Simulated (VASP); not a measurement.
These are LDA (Ceperley-Alder, Perdew-Zunger), VASP's LDA PAW potentials (set 64) (plane waves; VASP) values and carry that method's errors.

The input files of a VASP run:

### KPOINTS
```
Automatic mesh
0
Gamma
8 8 8
0 0 0
```

INCAR:
```
! general
SYSTEM =NbAs
PREC   =Accurate
ENCUT  =300   ! plane-wave cut-off (eV)
LREAL  =.FALSE.
LASPH  =.TRUE.   ! aspherical one-centre terms

! electronic loop
EDIFF  =1E-6   ! SCF stop (eV)
NELM   =100   ! most electronic steps
ALGO   =Normal
LMAXMIX=4   ! l cut-off of mixed one-centre charges

! smearing
ISMEAR =0   ! Gaussian
SIGMA  =0.1   ! width (eV)

! ions
ISIF   =2

! output
LWAVE  =.FALSE.
LCHARG =.FALSE.
```

POSCAR:
```
NbAs
1
   -1.7084840000     1.7084840000     5.8205880000
    1.7084840000    -1.7084840000     5.8205880000
    1.7084840000     1.7084840000    -5.8205880000
Nb As
2 2
Direct
  0.7497200000   0.7497200000   0.0000000000
  0.4997200000   0.9997200000   0.5000000000
  0.1672800000   0.1672800000   0.0000000000
  0.9172800000   0.4172800000   0.5000000000
```

POTCAR, in this order: Nb_sv As (LDA.64 set). Program: vasp_std.

The resulting files:

### OSZICAR
```
       N       E                     dE             d eps       ncg     rms          rms(c)
DAV:   1     0.252675575803E+03    0.25268E+03   -0.14829E+04  2700   0.110E+03
DAV:   2    -0.167206343574E+02   -0.26940E+03   -0.26530E+03  3606   0.462E+02
DAV:   3    -0.371114373342E+02   -0.20391E+02   -0.20233E+02  4682   0.918E+01
DAV:   4    -0.382707934006E+02   -0.11594E+01   -0.11571E+01  3914   0.199E+01
DAV:   5    -0.383132714908E+02   -0.42478E-01   -0.42466E-01  4576   0.392E+00    0.118E+01
DAV:   6    -0.364145287727E+02    0.18987E+01   -0.98267E+00  3944   0.203E+01    0.360E+00
DAV:   7    -0.363842635462E+02    0.30265E-01   -0.39559E-01  4528   0.365E+00    0.210E+00
DAV:   8    -0.363644994696E+02    0.19764E-01   -0.56117E-02  3644   0.143E+00    0.346E-01
DAV:   9    -0.363640612009E+02    0.43827E-03   -0.61676E-03  4384   0.487E-01    0.201E-01
DAV:  10    -0.363640013565E+02    0.59844E-04   -0.57182E-04  3338   0.244E-01    0.275E-02
DAV:  11    -0.363639888483E+02    0.12508E-04   -0.13460E-04  4904   0.701E-02    0.145E-02
DAV:  12    -0.363639866896E+02    0.21588E-05   -0.16878E-05  4144   0.363E-02    0.377E-03
DAV:  13    -0.363639866779E+02    0.11703E-07   -0.38605E-07  2360   0.636E-03
   1 F= -.36363987E+02 E0= -.36361262E+02  d E =-.544840E-02
```

**OUTCAR**
```
------------------------ aborting loop because EDIFF is reached ----------------------------------------
  FORCE on cell =-STRESS in cart. coord.  units (eV):
  Direction    XX          YY          ZZ          XY          YZ          ZX
  --------------------------------------------------------------------------------------
  Total       -0.5273337     -0.5273337     -0.8890761      0.0000000      0.0000000      0.0000000
  in kB      -12.4321830    -12.4321830    -20.9604623      0.0000000      0.0000000      0.0000000
  external PRESSURE =     -15.2749428 kB  Pullay stress =       0.0000000 kB
  volume of cell :       67.96
      direct lattice vectors                 reciprocal lattice vectors
    -1.708484000  1.708484000  5.820588000     0.000000000  0.292657116  0.085901974
     1.708484000 -1.708484000  5.820588000     0.292657116  0.000000000  0.085901974
     1.708484000  1.708484000 -5.820588000     0.292657116  0.292657116  0.000000000
 POSITION                                       TOTAL-FORCE (eV/Angst)
 -----------------------------------------------------------------------------------
      0.00000      0.00000      8.72762         0.000000     -0.000000     -0.053219
      1.70848     -0.00000      5.81733        -0.000000      0.000000     -0.053219
      0.00000      0.00000      1.94734        -0.000000      0.000000      0.053219
      0.00000      1.70848      4.85763         0.000000     -0.000000      0.053219
 -----------------------------------------------------------------------------------
    total drift:                               -0.000000     -0.000000      0.000051
  FREE ENERGIE OF THE ION-ELECTRON SYSTEM (eV)
  ---------------------------------------------------
  free  energy   TOTEN  =       -36.3639866779 eV

  energy  without entropy=      -36.3585382763  energy(sigma->0) =      -36.36126248
```
(Selected blocks of OUTCAR.)

At this cut-off the stress carries a Pulay error, which pulls relaxed volumes low.

The structure comes from a computed database's NbAs entry, with the cell scaled, so the stress and pressure are not those of the database's own cell; how it stands against other phases isn't given here. The cell was not relaxed at this level. The k-mesh is coarse (spacing up to 0.33 per Å, 2π included), so the numbers may not be converged in it. The run is one of a series of settings (GGA removed, POTCAR Nb_sv As (LDA.64 set) against the base run), some of them coarse on purpose.
